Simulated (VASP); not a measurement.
# KWCl3 (Pm-3m) in VASP: further runs

Runs on KWCl3. Level: PBEsol. Tasks: single point, relaxation of cell and atoms.

Program: VASP 6.6.1. These are calculated values, not measurements. Logs are shortened: lines on timing, memory, paths and dates and some standing lists are left out, and cuts for length are marked.

**1. The cell of the first run**

It takes space group Pm-3m (No. 221, cubic). Conventional cell: a = 4.814 Å, b = 4.814 Å, c = 4.814 Å, α = 90.00°, β = 90.00°, γ = 90.00°. Within 4.5 Å of K (site symmetry m-3m) lie 12 Cl at 3.40 Å and 8 W at 4.17 Å. Within 3.2 Å of W (site symmetry m-3m) lie 6 Cl at 2.41 Å. Cl (site symmetry 4/mmm) has 2 W at 2.41 Å within 3.2 Å.

**2. Single point, PBEsol**

Contents of INCAR:

```
PREC     = Accurate       # precision mode
ENCUT    = 520            # plane-wave cutoff, eV
EDIFF    = 1E-7           # SCF threshold, eV
ISMEAR   = -1             # smearing method
SIGMA    = 0.02           # smearing width, eV
LREAL    = F              # projectors in reciprocal space
LASPH    = T              # aspherical terms in the spheres
NELM     = 60             # most SCF steps
ALGO     = Normal         # electronic algorithm
ISIF     = 2              # what is computed and relaxed
LWAVE    = F              # write WAVECAR
LCHARG   = F              # write CHGCAR
GGA      = PS             # functional
NBANDS   = 30             # bands
```

Contents of KPOINTS:

```
regular mesh
0
Gamma
  4 4 4
```

Contents of POSCAR:

```
KWCl3
1.0
    4.8144327376      0.0000000000      0.0000000000
    0.0000000000      4.8144327376      0.0000000000
    0.0000000000      0.0000000000      4.8144327376
K W Cl
1 1 3
Direct
    0.0000000000      0.0000000000      0.0000000000
    0.5000000000      0.5000000000      0.5000000000
    0.5000000000      0.5000000000      0.0000000000
    0.5000000000      0.0000000000      0.5000000000
    0.0000000000      0.5000000000      0.5000000000
```

Potentials or basis: VASP PAW PBE potentials, release 64 (K_sv, W_sv, Cl).

Started as:

```sh
> cat potpaw_PBE.64/K_sv/POTCAR potpaw_PBE.64/W_sv/POTCAR potpaw_PBE.64/Cl/POTCAR > POTCAR
> mpirun -np 1 vasp_std > vasp.out
```

OUTCAR:

```text
PREC = Accurate
   ENCUT = 520
   EDIFF = 1E-7
   ISMEAR = -1
   LREAL = F
   LASPH = T
   NELM = 60
   ISIF = 2
   GGA = PS

 ion  position               nearest neighbor table
   1  0.000  0.000  0.000-
   2  0.500  0.500  0.500-   3 2.41   4 2.41   5 2.41   3 2.41   4 2.41   5 2.41
   3  0.500  0.500  0.000-   2 2.41   2 2.41
   4  0.500  0.000  0.500-   2 2.41   2 2.41
   5  0.000  0.500  0.500-   2 2.41   2 2.41

  LATTYP: Found a simple cubic cell.
 ALAT       =     4.8144327376

  Lattice vectors:

 A1 = (   4.8144327376,   0.0000000000,   0.0000000000)
 A2 = (   0.0000000000,   4.8144327376,   0.0000000000)
 A3 = (   0.0000000000,   0.0000000000,   4.8144327376)

Analysis of symmetry for initial positions (statically):
=====================================================================
 Subroutine PRICEL returns:
 Original cell was already a primitive cell.

 Routine SETGRP: Setting up the symmetry group for a
 simple cubic supercell.

 Subroutine GETGRP returns: Found 48 space group operations
 (whereof 48 operations were pure point group operations)
 out of a pool of 48 trial point group operations.

The static configuration has the point symmetry O_h .

Analysis of symmetry for dynamics (positions and initial velocities):
=====================================================================
 Subroutine PRICEL returns:
 Original cell was already a primitive cell.

 Routine SETGRP: Setting up the symmetry group for a
 simple cubic supercell.

 Subroutine GETGRP returns: Found 48 space group operations
 (whereof 48 operations were pure point group operations)
 out of a pool of 48 trial point group operations.

The dynamic configuration has the point symmetry O_h .

 Subroutine INISYM returns: Found 48 space group operations
 (whereof 48 operations are pure point group operations),
 and found     1 'primitive' translations

----------------------------------------------------------------------------------------

                                     Primitive cell

  volume of cell :     111.5926

  direct lattice vectors                    reciprocal lattice vectors
     4.814432738  0.000000000  0.000000000     0.207708790  0.000000000  0.000000000
     0.000000000  4.814432738  0.000000000     0.000000000  0.207708790  0.000000000
     0.000000000  0.000000000  4.814432738     0.000000000  0.000000000  0.207708790

  length of vectors
     4.814432738  4.814432738  4.814432738     0.207708790  0.207708790  0.207708790
[... 72 lines left out ...]
   EDIFF  = 0.1E-06   stopping-criterion for ELM
   LREAL  =      F    real-space projection
   EDIFFG = 0.1E-05   stopping-criterion for IOM
   NSW    =      0    number of steps for IOM
   IBRION =     -1    ionic relax: 0-MD 1-quasi-New 2-CG
   NFREE  =      0    steps in history (QN), initial steepest desc. (CG)
   ISIF   =      2    stress and relaxation
   ISYM   =      2    0-nonsym 1-usesym 2-fastsym
   POTIM  = 0.5000    time-step for ionic-motion
   TEBEG  =    0.0;   TEEND  =   0.0 temperature during run
   PSTRESS=    0.0 pullay stress
   NELECT =      44.0000    total number of electrons
   NUPDOWN=      -1.0000    fix difference up-down
   EMIN   =  10.00;   EMAX   =-10.00  energy-range for DOS
   EFERMI =   0.00;   METHOD = LEGACY
   ISMEAR =    -1;   SIGMA  =   0.02  broadening in eV -4-tet -1-fermi 0-gaus
   EFERMI_NEDOS =   21; number of points for ismear=-14 and -15
   IALGO  =     38    algorithm
   IMIX   =      4    mixing-type and parameters
     AMIX     =   0.40;   BMIX     =  1.00
     AMIX_MAG =   1.60;   BMIX_MAG =  1.00
  volume/ion in A,a.u.               =      22.32       150.61
  Fermi-wavevector in a.u.,A,eV,Ry     =   1.200459  2.268538 19.607375  1.441101
  Thomas-Fermi vector in A             =   2.336294
   LORBIT       =      0    0 simple, 1 ext, 2 COOP (PROOUT), +10 PAW based schemes
   GGA     = PS    functional components
   LHFCALC =     F    Hartree Fock is set to
   AEXX    =    0.0000 exact exchange contribution
   IVDW    =     0    specifies the selected vdW correction
   LEPSILON=     F    determine dielectric tensor
   LRPA    =     F    only Hartree local field effects (RPA)
 non-spin polarized calculation
  energy-cutoff  :      520.00
  volume of cell :      111.59
 maximum number of plane-waves:      3024
 NGX is ok and might be reduce to    36
   NGX = 17   NGY = 17   NGZ = 17

 number of electron      43.9999993 magnetization

 Free energy of the ion-electron system (eV)
  ---------------------------------------------------
  ext. energy  EPLUGINS =         0.00000000
  ---------------------------------------------------
  free energy    TOTEN  =       -23.79895316 eV

  energy without entropy =      -23.78544782  energy(sigma->0) =      -23.79220049

 E-fermi :   5.5488     XC(G=0):  -9.5979

 val. band max:        5.5371837745   @ k =   0.5000   0.0000   0.0000
 cond. band min:       5.5506871946   @ k =   0.5000   0.2500   0.0000
 fundamental gap:      0.0135034201
 Fermi energy:         5.5487689966

 k-point     1 :       0.0000    0.0000    0.0000
  band No.  band energies     occupation
      1     -69.0923      2.00000
      2     -33.4144      2.00000
      3     -33.4144      2.00000
      4     -33.4144      2.00000
      5     -26.0969      2.00000
      6     -12.9554      2.00000
[... 319 lines left out ...]
     29      10.8873      0.00000
     30      11.7164      0.00000

------------------------ aborting loop because EDIFF is reached ----------------------------------------

  FORCE on cell =-STRESS in cart. coord.  units (eV):
  Direction    XX          YY          ZZ          XY          YZ          ZX
  --------------------------------------------------------------------------------------
  -------------------------------------------------------------------------------------
  Total        0.1818301      0.1818301      0.1818301      0.0000000      0.0000000     -0.0000000
  in kB        2.6106033      2.6106033      2.6106033      0.0000000      0.0000000     -0.0000000
  external PRESSURE =       2.6106033 kB  Pullay stress =       0.0000000 kB

 VOLUME and BASIS-vectors are now :
 -----------------------------------------------------------------------------
  energy-cutoff  :      520.00
  volume of cell :      111.59
      direct lattice vectors                 reciprocal lattice vectors
     4.814432738  0.000000000  0.000000000     0.207708790  0.000000000  0.000000000
     0.000000000  4.814432738  0.000000000     0.000000000  0.207708790  0.000000000
     0.000000000  0.000000000  4.814432738     0.000000000  0.000000000  0.207708790

 POSITION                                       TOTAL-FORCE (eV/Angst)
 -----------------------------------------------------------------------------------
      0.00000      0.00000      0.00000         0.000000      0.000000      0.000000
      2.40722      2.40722      2.40722         0.000000      0.000000      0.000000
      2.40722      2.40722      0.00000         0.000000      0.000000      0.000000
      2.40722      0.00000      2.40722         0.000000      0.000000      0.000000
      0.00000      2.40722      2.40722         0.000000      0.000000      0.000000
 -----------------------------------------------------------------------------------
    total drift:                                0.000000      0.000000      0.000000

  FREE ENERGIE OF THE ION-ELECTRON SYSTEM (eV)
  ---------------------------------------------------
  free  energy   TOTEN  =       -23.7989531631 eV

  energy  without entropy=      -23.7854478203  energy(sigma->0) =      -23.79220049
```

stdout:

```text
POSCAR found type information on POSCAR K W Cl
 POSCAR found :  3 types and       5 ions
 scaLAPACK will be used
 -----------------------------------------------------------------------------
|                                                                             |
|                                                                             |
|     You enforced a specific xc type in the INCAR file but a different       |
|     I HOPE YOU KNOW WHAT YOU ARE DOING!                                     |
|                                                                             |
 -----------------------------------------------------------------------------

 LDA part: xc-table for (Slater+PW92), standard interpolation
 POSCAR, INCAR and KPOINTS ok, starting setup
 FFT: planning ... GRIDC
 FFT: planning ... GRID_SOFT
 FFT: planning ... GRID
 WAVECAR not read
 entering main loop
```

It took 13 s on 1 thread of Intel Xeon 6975P-C (Granite Rapids), shared host; peak memory 0.21 GiB.

What came out:

| Property | Result |
| --- | --- |
| Free energy | -23.7990 eV |
| Pressure | 0.3 GPa |
| Band gap on the k mesh | zero (band 22 reaches 6.48 eV, above the bottom of band 23 at 3.59 eV) |

Levels at points of the mesh, in eV from the Fermi level:
| k point | band 19 | band 20 | band 21 | band 22 | band 23 | band 24 | band 25 | band 26 |
| --- | --- | --- | --- | --- | --- | --- | --- | --- |
| (0.00, 0.00, 0.00) | -4.82 | -4.82 | -1.96 | -1.96 | -1.96 | -0.04 | -0.04 | 1.29 |
| (0.50, 0.00, 0.00) | -5.01 | -5.01 | -1.87 | -0.02 | -0.01 | -0.01 | 0.78 | 3.52 |
| (0.50, 0.50, 0.00) | -5.71 | -4.31 | 0.02 | 0.02 | 0.32 | 0.85 | 4.57 | 4.96 |
| (0.50, 0.50, 0.50) | -4.28 | -4.28 | 0.93 | 0.93 | 0.93 | 2.42 | 3.27 | 3.27 |

Caveat: the PAW data sets were made with another functional, which shifts forces and pressure a little; spin-orbit coupling is left out, which moves the levels of the heavy elements.

**3. Relaxation of cell and atoms, PBEsol**

This run uses another cell than the first one, of 30.90 Å³/atom, 1.384 times its volume.

Contents of INCAR:

```
SYSTEM = KWCl3
ALGO = Normal ; EDIFF = 1E-6
EDIFFG = -0.01 ; ENCUT = 600
GGA = PS ; IBRION = 2
ISIF = 3 ; ISMEAR = -1
LASPH = .True. ; LCHARG = .False.
LREAL = .False. ; LWAVE = .False.
NELM = 100 ; NSW = 100
PREC = Accurate ; SIGMA = 0.02
```

Contents of KPOINTS:

```
k-points
0
Gamma
  4 4 4
  0 0 0
```

Edit POSCAR of step 2 so:

```diff
@@ -2,5 +2,5 @@
 1.0
-    4.8144327376      0.0000000000      0.0000000000
-    0.0000000000      4.8144327376      0.0000000000
-    0.0000000000      0.0000000000      4.8144327376
+    5.3658000000      0.0000000000      0.0000000000
+    0.0000000000      5.3658000000      0.0000000000
+    0.0000000000      0.0000000000      5.3658000000
 K W Cl
```

Potentials or basis: VASP PAW PBE potentials, release 64 (K_sv, W_sv, Cl).

Started as:

```sh
> cat potpaw_PBE.64/K_sv/POTCAR potpaw_PBE.64/W_sv/POTCAR potpaw_PBE.64/Cl/POTCAR > POTCAR
> mpirun -np 1 vasp_std > vasp.out
```

OUTCAR:

```text
SYSTEM = KWCl3
   EDIFF = 1E-6
   EDIFFG = -0.01
   ENCUT = 600
   GGA = PS
   IBRION = 2
   ISIF = 3
   ISMEAR = -1
   LASPH = .True.
   LREAL = .False.
   NELM = 100
   NSW = 100
   PREC = Accurate

 ion  position               nearest neighbor table
   1  0.000  0.000  0.000-
   2  0.500  0.500  0.500-   3 2.68   4 2.68   5 2.68   3 2.68   4 2.68   5 2.68
   3  0.500  0.500  0.000-   2 2.68   2 2.68
   4  0.500  0.000  0.500-   2 2.68   2 2.68
   5  0.000  0.500  0.500-   2 2.68   2 2.68

  LATTYP: Found a simple cubic cell.
 ALAT       =     5.3658000000

  Lattice vectors:

 A1 = (   5.3658000000,   0.0000000000,   0.0000000000)
 A2 = (   0.0000000000,   5.3658000000,   0.0000000000)
 A3 = (   0.0000000000,   0.0000000000,   5.3658000000)

Analysis of symmetry for initial positions (statically):
=====================================================================
 Subroutine PRICEL returns:
 Original cell was already a primitive cell.

 Routine SETGRP: Setting up the symmetry group for a
 simple cubic supercell.

 Subroutine GETGRP returns: Found 48 space group operations
 (whereof 48 operations were pure point group operations)
[... 143 lines left out ...]
 NGX is ok and might be reduce to    48
   NGX = 21   NGY = 21   NGZ = 21

--------------------------------------- Ionic step        1  -------------------------------------------

 number of electron      44.0000006 magnetization

 Free energy of the ion-electron system (eV)
  ---------------------------------------------------
  ext. energy  EPLUGINS =         0.00000000
  ---------------------------------------------------
  free energy    TOTEN  =       -22.13215422 eV

  energy without entropy =      -22.10951430  energy(sigma->0) =      -22.12083426

------------------------ aborting loop because EDIFF is reached ----------------------------------------

  FORCE on cell =-STRESS in cart. coord.  units (eV):
  Direction    XX          YY          ZZ          XY          YZ          ZX
  --------------------------------------------------------------------------------------
  -------------------------------------------------------------------------------------
  Total       -8.5594508     -8.5594508     -8.5594508      0.0000000     -0.0000000      0.0000000
  in kB      -88.7673063    -88.7673063    -88.7673063      0.0000000     -0.0000000      0.0000000
  external PRESSURE =     -88.7673063 kB  Pullay stress =       0.0000000 kB
[... 104 lines left out ...]
--------------------------------------- Ionic step        4  -------------------------------------------

 number of electron      44.0000003 magnetization

 Free energy of the ion-electron system (eV)
  ---------------------------------------------------
  ext. energy  EPLUGINS =         0.00000000
  ---------------------------------------------------
  free energy    TOTEN  =       -23.80318150 eV

  energy without entropy =      -23.78972030  energy(sigma->0) =      -23.79645090

 E-fermi :   5.5087     XC(G=0):  -9.5784

 val. band max:        5.4974203054   @ k =   0.5000   0.0000   0.0000
 cond. band min:       5.5108482665   @ k =   0.5000   0.2500   0.0000
 fundamental gap:      0.0134279610
 Fermi energy:         5.5087046193

 k-point     1 :       0.0000    0.0000    0.0000
  band No.  band energies     occupation
      1     -69.1318      2.00000
      2     -33.4512      2.00000
      3     -33.4512      2.00000
      4     -33.4512      2.00000
      5     -26.1339      2.00000
      6     -12.9717      2.00000
[... 311 lines left out ...]
  FREE ENERGIE OF THE ION-ELECTRON SYSTEM (eV)
  ---------------------------------------------------
  free  energy   TOTEN  =       -23.8031814955 eV

  energy  without entropy=      -23.7897202991  energy(sigma->0) =      -23.79645090

 reached required accuracy - stopping structural energy minimisation
```

OSZICAR:

```text
N       E                     dE             d eps       ncg     rms          rms(c)
DAV:   1     0.385574107617E+03    0.38557E+03   -0.24024E+04   600   0.171E+03
DAV:   2     0.967205510062E+01   -0.37590E+03   -0.36967E+03   642   0.382E+02
DAV:   3    -0.218392519424E+02   -0.31511E+02   -0.30999E+02   678   0.101E+02
[... 38 lines left out ...]
DAV:   3    -0.238032124139E+02    0.21514E-02   -0.65562E-03   734   0.480E-01    0.165E-01
DAV:   4    -0.238031493985E+02    0.63015E-04   -0.41850E-04   756   0.121E-01    0.103E-01
DAV:   5    -0.238031781963E+02   -0.28798E-04   -0.95110E-05   766   0.530E-02    0.196E-02
DAV:   6    -0.238031805545E+02   -0.23582E-05   -0.72215E-06   612   0.179E-02    0.511E-03
DAV:   7    -0.238031814955E+02   -0.94096E-06   -0.11392E-06   380   0.708E-03
   4 F= -.23803181E+02 E0= -.23796451E+02  d E =-.167103E+01
```

Run time: 77 s. Hardware: 1 thread of Intel Xeon 6975P-C (Granite Rapids), shared host; peak memory 0.36 GiB.

Results:

| Quantity | Value |
| --- | --- |
| Free energy | -23.8032 eV |
| Relaxed volume | 22.41 Å³/atom |
| Relaxed cell | a = 4.821 Å, b = 4.821 Å, c = 4.821 Å, α = 90.00°, β = 90.00°, γ = 90.00° |
| Space group after relaxing (to 0.05 Å) | Pm-3m (No. 221) |
| Energy gained by relaxing | 334.2 meV/atom |
| Ionic steps | 4 |
| Pressure after relaxing | 0.1 GPa |
| Band gap on the k mesh | zero (band 22 reaches 6.44 eV, above the bottom of band 23 at 3.57 eV) |

The path:
```csv
step,energy change (eV),largest force (eV/Å),pressure (GPa),volume (Å³)
1,0.0000,0.0000,-8.88,154.49
2,-1.5901,0.0000,-3.41,119.29
3,-1.6703,0.0000,-0.37,112.78
4,-1.6710,0.0000,0.05,112.03
```

Final structure:
```cif
data_structure
_symmetry_space_group_name_H-M 'P 1'
_symmetry_Int_Tables_number 1
_cell_length_a 4.8208
_cell_length_b 4.8208
_cell_length_c 4.8208
_cell_angle_alpha 90.000
_cell_angle_beta 90.000
_cell_angle_gamma 90.000
_cell_volume 112.03
loop_
_atom_site_label
_atom_site_type_symbol
_atom_site_fract_x
_atom_site_fract_y
_atom_site_fract_z
_atom_site_occupancy
K1 K 0.00000 0.00000 0.00000 1
W1 W 0.50000 0.50000 0.50000 1
Cl1 Cl 0.50000 0.50000 0.00000 1
Cl2 Cl 0.50000 0.00000 0.50000 1
Cl3 Cl 0.00000 0.50000 0.50000 1
```

Levels at points of the mesh, in eV from the Fermi level:
| k point | band 18 | band 19 | band 20 | band 21 | band 22 | band 23 | band 24 | band 25 | band 26 |
| --- | --- | --- | --- | --- | --- | --- | --- | --- | --- |
| (0.00, 0.00, 0.00) | -4.81 | -4.81 | -4.81 | -1.94 | -1.94 | -1.94 | -0.04 | -0.04 | 1.28 |
| (0.50, 0.00, 0.00) | -5.50 | -5.00 | -5.00 | -1.86 | -0.02 | -0.01 | -0.01 | 0.77 | 3.54 |
| (0.50, 0.50, 0.00) | -5.70 | -5.70 | -4.30 | 0.02 | 0.02 | 0.31 | 0.85 | 4.57 | 5.04 |
| (0.50, 0.50, 0.50) | -4.28 | -4.28 | -4.28 | 0.93 | 0.93 | 0.93 | 2.43 | 3.27 | 3.27 |

Caveat: the volume moved by over 15 % at a fixed basis, so the end points are rough; the PAW data sets were made with another functional, which shifts forces and pressure a little; spin-orbit coupling is left out, which moves the levels of the heavy elements.
